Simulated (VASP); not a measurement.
# MgZn3S4 (P1) in VASP: single point with PBEsol

Aim: the single point of MgZn3S4 with PBEsol.

Everything below comes from runs of VASP 6.6.1. Logs are shortened: lines on timing, memory, paths and dates and some standing lists are left out, and cuts for length are marked.

**1. The cell of the first run**

The typed cell holds 64 atoms: a = 10.861 Å, b = 10.861 Å, c = 10.861 Å, α = 90.00°, β = 90.00°, γ = 90.00°.

**2. Single point, PBEsol**

INCAR

```
SYSTEM = MgZn3S4
ALGO = Normal
EDIFF = 1E-7
ENCUT = 520
GGA = PS
ISIF = 2
ISMEAR = -1
ISYM = 0
LASPH = .True.
LCHARG = .False.
LREAL = Auto
LWAVE = .False.
NBANDS = 286
NCORE = 4
NELM = 60
PREC = Accurate
SIGMA = 0.05
```

KPOINTS

```
Automatic mesh
0
Gamma
  1 1 1
  0.25 0.25 0.25
```

POSCAR

```
MgZn3S4
1.0
   10.8605763843      0.0000000000      0.0000000000
    0.0000000000     10.8605763843      0.0000000000
    0.0000000000      0.0000000000     10.8605763843
Mg Zn S
8 24 32
Direct
    0.0029490000      0.9978580000      0.0015720000
    0.0033540000      0.5011240000      0.0011140000
    0.0015920000      0.4994740000      0.4980450000
    0.4960210000      0.4994900000      0.9999570000
    0.7460770000      0.2478270000      0.0017730000
    0.7474590000      0.7512840000      0.9996920000
    0.7479940000      0.7515100000      0.4997210000
    0.0017030000      0.2477760000      0.7459460000
    0.0022690000      0.9998100000      0.4984920000
    0.4966930000      0.9997770000      0.9997620000
    0.4980210000      0.0010990000      0.4995510000
    0.4976950000      0.4980510000      0.4997310000
    0.2535120000      0.2480400000      0.0016930000
    0.2535350000      0.2478810000      0.4983500000
    0.2519740000      0.7518110000      0.9998360000
    0.2517840000      0.7514600000      0.4995520000
    0.7462260000      0.2479830000      0.4982620000
    0.2520070000      0.9998170000      0.2515250000
    0.2539890000      0.9984290000      0.7478720000
    0.2522340000      0.4996960000      0.2520810000
    0.2537800000      0.5013940000      0.7479280000
    0.7479760000      0.0013880000      0.2541020000
    0.7466640000      0.9999650000      0.7460090000
    0.7482170000      0.4980230000      0.2537360000
    0.7459090000      0.5002860000      0.7459720000
    0.0020530000      0.2478740000      0.2535620000
    0.0036860000      0.7517990000      0.2518040000
    0.0037520000      0.7515250000      0.7476720000
    0.4983040000      0.2476140000      0.2535600000
    0.4982100000      0.2481140000      0.7463330000
    0.4965580000      0.7512910000      0.2517010000
    0.4964740000      0.7520440000      0.7474810000
    0.1302070000      0.1280350000      0.1297100000
    0.1323010000      0.1193900000      0.6186870000
    0.1321890000      0.6306560000      0.1301040000
    0.1305840000      0.6286040000      0.6265800000
    0.6177930000      0.1191800000      0.1304240000
    0.6225260000      0.1238760000      0.6221670000
    0.6227000000      0.6239540000      0.1342460000
    0.6171460000      0.6221650000      0.6269630000
    0.3720090000      0.3695120000      0.1309560000
    0.3740660000      0.3735210000      0.6231480000
    0.3740820000      0.8750220000      0.1247930000
    0.3757840000      0.8755790000      0.6218520000
    0.8752870000      0.3735480000      0.1340350000
    0.8656320000      0.3743220000      0.6220640000
    0.8744470000      0.8756770000      0.1351210000
    0.8798200000      0.8795600000      0.6274970000
    0.3751980000      0.1232840000      0.3756400000
    0.3749820000      0.1244820000      0.8738520000
    0.3746390000      0.6248050000      0.3762630000
    0.3712760000      0.6306540000      0.8707450000
    0.8748260000      0.1244410000      0.3766360000
    0.8707800000      0.1193080000      0.8711810000
    0.8755430000      0.6260430000      0.3673030000
    0.8748070000      0.6249380000      0.8645840000
    0.1312570000      0.3697300000      0.3723530000
    0.1357950000      0.3737520000      0.8739840000
    0.1268930000      0.8752210000      0.3753430000
    0.1312650000      0.8716310000      0.8703300000
    0.6222810000      0.3735030000      0.3756340000
    0.6224370000      0.3742770000      0.8663000000
    0.6179430000      0.8796410000      0.3721850000
    0.6180170000      0.8796580000      0.8691200000
```

Potentials or basis: VASP PAW PBE potentials, release 64 (Mg, Zn, S).

Launch:

```console
$ cat potpaw_PBE.64/Mg/POTCAR potpaw_PBE.64/Zn/POTCAR potpaw_PBE.64/S/POTCAR > POTCAR
$ mpirun -np 4 vasp_std > vasp.out
```

OUTCAR:

```text
SYSTEM = MgZn3S4
   EDIFF = 1E-7
   ENCUT = 520
   GGA = PS
   ISIF = 2
   ISMEAR = -1
   ISYM = 0
   LASPH = .True.
   LREAL = Auto
   NELM = 60
   PREC = Accurate

 ion  position               nearest neighbor table
   1  0.003  0.998  0.002-  54 2.41  47 2.41  33 2.42  60 2.42
   2  0.003  0.501  0.001-  58 2.43  35 2.43  45 2.44  56 2.44
   3  0.002  0.499  0.498-  55 2.40  57 2.41  46 2.42  36 2.42
   4  0.496  0.499  1.000-  41 2.41  52 2.42  62 2.42  39 2.42
   5  0.746  0.248  0.002-  54 2.41  37 2.42  62 2.42  45 2.43
   6  0.747  0.751  1.000-  39 2.43  47 2.43  64 2.44  56 2.44
[... 56 lines left out ...]
  63  0.618  0.880  0.372-  11 2.31  22 2.32  31 2.32   7 2.42
  64  0.618  0.880  0.869-  32 2.33  23 2.33  10 2.33   6 2.44

IMPORTANT INFORMATION: All symmetrisations will be switched off!
NOSYMM: (Re-)initialisation of all symmetry stuff for point group C_1.

----------------------------------------------------------------------------------------

                                     Primitive cell

  volume of cell :    1281.0280

  direct lattice vectors                    reciprocal lattice vectors
    10.860576384  0.000000000  0.000000000     0.092076144  0.000000000  0.000000000
     0.000000000 10.860576384  0.000000000     0.000000000  0.092076144  0.000000000
     0.000000000  0.000000000 10.860576384     0.000000000  0.000000000  0.092076144

  length of vectors
    10.860576384 10.860576384 10.860576384     0.092076144  0.092076144  0.092076144

  position of ions in fractional coordinates (direct lattice)
     0.002949000  0.997858000  0.001572000
     0.003354000  0.501124000  0.001114000
     0.001592000  0.499474000  0.498045000
     0.496021000  0.499490000  0.999957000
     0.746077000  0.247827000  0.001773000
     0.747459000  0.751284000  0.999692000
[... 56 lines left out ...]
     0.617943000  0.879641000  0.372185000
     0.618017000  0.879658000  0.869120000

  ion indices of the primitive-cell ions
   primitive index   ion index
                 1           1
                 2           2
                 3           3
                 4           4
                 5           5
                 6           6
[... 56 lines left out ...]
                63          63
                64          64

----------------------------------------------------------------------------------------

 KPOINTS: Automatic mesh

Automatic generation of k-mesh.
 Grid dimensions read from file:
 generate k-points for:    1    1    1

 Generating k-lattice:

  Cartesian coordinates                     Fractional coordinates (reciprocal lattice)
     0.092076144  0.000000000  0.000000000     1.000000000  0.000000000  0.000000000
     0.000000000  0.092076144  0.000000000     0.000000000  1.000000000  0.000000000
     0.000000000  0.000000000  0.092076144     0.000000000  0.000000000  1.000000000

  Length of vectors
     0.092076144  0.092076144  0.092076144

  Shift w.r.t. Gamma in fractional coordinates (k-lattice)
     0.250000000  0.250000000  0.250000000

 Subroutine IBZKPT returns following result:
 ===========================================

 Found      4 irreducible k-points:

 Following reciprocal coordinates:
            Coordinates               Weight
  0.250000  0.250000  0.250000      2.000000
 -0.250000  0.250000  0.250000      2.000000
 -0.250000 -0.250000  0.250000      2.000000
  0.250000 -0.250000  0.250000      2.000000
   k-points           NKPTS =      4   k-points in BZ     NKDIM =      4   number of bands    NBANDS=    286
   number of dos      NEDOS =    301   number of ions     NIONS =     64
   total plane-waves  NPLWV = 592704
   dimension x,y,z NGX =    84 NGY =   84 NGZ =   84
   dimension x,y,z NGXF=   168 NGYF=  168 NGZF=  168
   ions per type =               8  24  32
   NGX,Y,Z   is equivalent  to a cutoff of  12.86, 12.86, 12.86 a.u.
   NGXF,Y,Z  is equivalent  to a cutoff of  25.72, 25.72, 25.72 a.u.
 SYSTEM =  MgZn3S4
   PREC   = accura    normal or accurate (medium, high low for compatibility)
   ISTART =      0    job   : 0-new  1-cont  2-samecut
   ICHARG =      2    charge: 1-file 2-atom 10-const
   ISPIN  =      1    spin polarized calculation?
   LNONCOLLINEAR =      F non collinear calculations
   LSORBIT =      F    spin-orbit coupling
   LASPH  =      T    aspherical Exc in radial PAW
   ENCUT  =  520.0 eV  38.22 Ry    6.18 a.u.  20.19 20.19 20.19*2*pi/ulx,y,z
   NELM   =     60;   NELMIN=  2; NELMDL= -5     # of ELM steps
   EDIFF  = 0.1E-06   stopping-criterion for ELM
   LREAL  =      T    real-space projection
   EDIFFG = 0.1E-05   stopping-criterion for IOM
   NSW    =      0    number of steps for IOM
   IBRION =     -1    ionic relax: 0-MD 1-quasi-New 2-CG
   NFREE  =      0    steps in history (QN), initial steepest desc. (CG)
   ISIF   =      2    stress and relaxation
   ISYM   =      0    0-nonsym 1-usesym 2-fastsym
   POTIM  = 0.5000    time-step for ionic-motion
   TEBEG  =    0.0;   TEEND  =   0.0 temperature during run
   PSTRESS=    0.0 pullay stress
   NELECT =     496.0000    total number of electrons
   NUPDOWN=      -1.0000    fix difference up-down
   EMIN   =  10.00;   EMAX   =-10.00  energy-range for DOS
   EFERMI =   0.00;   METHOD = LEGACY
   ISMEAR =    -1;   SIGMA  =   0.05  broadening in eV -4-tet -1-fermi 0-gaus
   EFERMI_NEDOS =   21; number of points for ismear=-14 and -15
   IALGO  =     38    algorithm
   IMIX   =      4    mixing-type and parameters
     AMIX     =   0.40;   BMIX     =  1.00
     AMIX_MAG =   1.60;   BMIX_MAG =  1.00
  volume/ion in A,a.u.               =      20.02       135.08
  Fermi-wavevector in a.u.,A,eV,Ry     =   1.193207  2.254835 19.371204  1.423743
  Thomas-Fermi vector in A             =   2.329227
   LORBIT       =      0    0 simple, 1 ext, 2 COOP (PROOUT), +10 PAW based schemes
   GGA     = PS    functional components
   LHFCALC =     F    Hartree Fock is set to
   AEXX    =    0.0000 exact exchange contribution
   IVDW    =     0    specifies the selected vdW correction
   LEPSILON=     F    determine dielectric tensor
   LRPA    =     F    only Hartree local field effects (RPA)
 non-spin polarized calculation
  energy-cutoff  :      520.00
  volume of cell :     1281.03
 maximum number of plane-waves:     34484
 NGX is ok and might be reduce to    84
   NGX = 41   NGY = 41   NGZ = 41

 number of electron     496.0000167 magnetization

 Free energy of the ion-electron system (eV)
  ---------------------------------------------------
  ext. energy  EPLUGINS =         0.00000000
  ---------------------------------------------------
  free energy    TOTEN  =      -252.89347345 eV

  energy without entropy =     -252.89347345  energy(sigma->0) =     -252.89347345

 E-fermi :   3.1239     XC(G=0):  -9.5993

 val. band max:        1.8525679151   @ k =   0.2500   0.2500   0.2500
 cond. band min:       5.0414565865   @ k =   0.2500   0.2500   0.2500
 fundamental gap:      3.1888886714
 Fermi energy:         3.1238845587

 k-point     1 :       0.2500    0.2500    0.2500
  band No.  band energies     occupation
      1     -10.8174      2.00000
      2     -10.5504      2.00000
      3     -10.5158      2.00000
      4     -10.4905      2.00000
      5     -10.3055      2.00000
      6     -10.2747      2.00000
[... 252 lines left out ...]
    259       6.1706      0.00000
    260       6.1979      0.00000

 k-point     2 :      -0.2500    0.2500    0.2500
  band No.  band energies     occupation
      1     -10.8160      2.00000
      2     -10.5641      2.00000
      3     -10.5246      2.00000
      4     -10.4662      2.00000
      5     -10.3025      2.00000
      6     -10.2680      2.00000
[... 252 lines left out ...]
    259       6.2071      0.00000
    260       6.2397      0.00000

 k-point     3 :      -0.2500   -0.2500    0.2500
  band No.  band energies     occupation
      1     -10.8168      2.00000
      2     -10.5568      2.00000
      3     -10.5198      2.00000
      4     -10.4786      2.00000
      5     -10.3172      2.00000
      6     -10.2697      2.00000
[... 252 lines left out ...]
    259       6.2024      0.00000
    260       6.2628      0.00000

 k-point     4 :       0.2500   -0.2500    0.2500
  band No.  band energies     occupation
      1     -10.8167      2.00000
      2     -10.5562      2.00000
      3     -10.5234      2.00000
      4     -10.4764      2.00000
      5     -10.3047      2.00000
      6     -10.2777      2.00000
[... 252 lines left out ...]
    259       6.2096      0.00000
    260       6.2803      0.00000
 [bands above 260 left out]

------------------------ aborting loop because EDIFF is reached ----------------------------------------

  FORCE on cell =-STRESS in cart. coord.  units (eV):
  Direction    XX          YY          ZZ          XY          YZ          ZX
  --------------------------------------------------------------------------------------
  -------------------------------------------------------------------------------------
  Total        0.7636653      0.4339662      0.9322736      0.3347550      0.2513071      0.2907728
  in kB        0.9551136      0.5427600      1.1659914      0.4186770      0.3143090      0.3636686
  external PRESSURE =       0.8879550 kB  Pullay stress =       0.0000000 kB

 VOLUME and BASIS-vectors are now :
 -----------------------------------------------------------------------------
  energy-cutoff  :      520.00
  volume of cell :     1281.03
      direct lattice vectors                 reciprocal lattice vectors
    10.860576384  0.000000000  0.000000000     0.092076144  0.000000000  0.000000000
     0.000000000 10.860576384  0.000000000     0.000000000  0.092076144  0.000000000
     0.000000000  0.000000000 10.860576384     0.000000000  0.000000000  0.092076144

 POSITION                                       TOTAL-FORCE (eV/Angst)
 -----------------------------------------------------------------------------------
      0.03203     10.83731      0.01707         0.000540      0.001622      0.000899
      0.03643      5.44250      0.01210         0.006005      0.006510      0.004346
      0.01729      5.42458      5.40906         0.001161      0.001786      0.001892
      5.38707      5.42475     10.86011         0.007150      0.006306      0.002932
      8.10283      2.69154      0.01926         0.002160      0.002605      0.000948
      8.11784      8.15938     10.85723         0.006038      0.006500      0.003654
[... 56 lines left out ...]
      6.71122      9.55341      4.04214         0.014658     -0.002960      0.022156
      6.71202      9.55359      9.43914         0.023539      0.000722      0.012556
 -----------------------------------------------------------------------------------
    total drift:                                0.000471     -0.005658      0.000822

  FREE ENERGIE OF THE ION-ELECTRON SYSTEM (eV)
  ---------------------------------------------------
  free  energy   TOTEN  =      -252.8934734461 eV

  energy  without entropy=     -252.8934734461  energy(sigma->0) =     -252.89347345
```

It took 30 min on 4 MPI ranks of Oxide Virtual Turin-like, shared host; peak memory 0.53 GiB.

Results:

```yaml
Free_energy: -252.8935 eV
Pressure: 0.1 GPa
Largest_force: 0.033 eV/Å
Band_gap_on_the_k_mesh: 3.19 eV
```

Forces in eV/Å, atoms in the order of the input:
```
Mg   0.001  0.002  0.001
Mg   0.006  0.007  0.004
Mg   0.001  0.002  0.002
Mg   0.007  0.006  0.003
Mg   0.002  0.003  0.001
Mg   0.006  0.006  0.004
Mg   0.002  0.001  0.001
Mg   0.002  0.007  0.006
Zn  -0.008 -0.013 -0.017
Zn  -0.015 -0.015 -0.008
Zn  -0.013 -0.009 -0.015
Zn  -0.013 -0.003 -0.014
Zn  -0.015 -0.012 -0.009
Zn  -0.014 -0.012 -0.016
Zn  -0.021 -0.012 -0.009
Zn  -0.014 -0.010 -0.015
Zn  -0.003 -0.006 -0.015
Zn  -0.015 -0.015 -0.014
Zn  -0.016 -0.012 -0.013
Zn  -0.020 -0.005 -0.017
Zn  -0.018 -0.006 -0.010
Zn  -0.015 -0.015 -0.022
Zn  -0.005 -0.012 -0.004
Zn  -0.007 -0.003 -0.014
Zn  -0.007 -0.008 -0.007
Zn  -0.009 -0.009 -0.012
Zn  -0.011 -0.012 -0.022
Zn  -0.009 -0.007 -0.013
Zn  -0.013 -0.011 -0.016
Zn  -0.011 -0.010 -0.006
Zn  -0.015 -0.010 -0.012
Zn  -0.014 -0.009 -0.007
S   -0.002  0.000 -0.001
S   -0.001  0.018  0.020
S   -0.002 -0.005  0.000
S   -0.002 -0.005 -0.004
S    0.020  0.017  0.002
S    0.015  0.013  0.019
S    0.002 -0.001 -0.016
S    0.017  0.014 -0.006
S    0.023  0.017  0.001
S    0.012  0.009  0.016
S    0.018  0.022  0.015
S    0.015  0.016  0.012
S    0.001 -0.006 -0.017
S    0.021 -0.001  0.002
S    0.002 -0.001 -0.020
S   -0.003 -0.005 -0.008
S    0.012  0.007  0.015
S    0.012  0.016  0.008
S    0.019  0.009  0.021
S    0.023 -0.004  0.011
S    0.011  0.018  0.022
S    0.005  0.008  0.010
S    0.000  0.002  0.025
S    0.003  0.002  0.027
S    0.000  0.014  0.021
S   -0.017 -0.001 -0.004
S    0.018  0.016  0.023
S   -0.002  0.012  0.021
S    0.016  0.009  0.016
S   -0.002 -0.001  0.019
S    0.015 -0.003  0.022
S    0.024  0.001  0.013
```

Caveat: the PAW data sets were made with another functional, which shifts forces and pressure a little; a shifted mesh leaves out Γ, where band edges can lie.
